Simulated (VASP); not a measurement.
```
CELL_PARAMETERS angstrom
      0.00000     2.26558     2.26558
      2.26558     0.00000     2.26558
      2.26558     2.26558     0.00000
ATOMIC_POSITIONS crystal
  Pb 0.00000 0.00000 0.00000
```

The numbers are results of LDA (Ceperley-Alder, Perdew-Zunger), VASP's LDA PAW potentials (set 64) (plane waves; VASP), not measurements. Numerical set-up: 500 eV cut-off, 14×14×14 Γ-centred mesh, first-order Methfessel-Paxton smearing of 0.10 eV, potentials Pb_d.

Task: The ions, cell shape and volume at an external pressure of 20.0 GPa are relaxed. Predict the relaxed structure.

Result: 
```
CELL_PARAMETERS angstrom
      0.00000     2.26795     2.26795
      2.26795     0.00000     2.26795
      2.26795     2.26795     0.00000
ATOMIC_POSITIONS crystal
  Pb 0.00000 0.00000 0.00000
```
Space group Fm-3m (225), at a tolerance of 0.03 Å.

Task: How do energy and volume change from the first to the last step?

Result: The energy (σ→0) changes by -9.2 meV/atom and the volume by +0.3 %, in 3 ionic steps.

| step | E(σ→0) (eV) | max force (eV/Å) | pressure (GPa) | volume (Å³) |
|---|---|---|---|---|
| 1 | -3.9497 | 0.000 | 20.45 | 23.26 |
| 2 | -3.9767 | 0.000 | 19.15 | 23.48 |
| 3 | -3.9589 | 0.000 | 19.99 | 23.33 |

The element is Pb, kept in the fcc structure it has at ambient pressure; at 20 GPa real lead is hcp, so this fcc cell isn't the stable phase. This run relaxes it under an external pressure of 20 GPa. Symmetry was kept, so distortions that lower it aren't found.
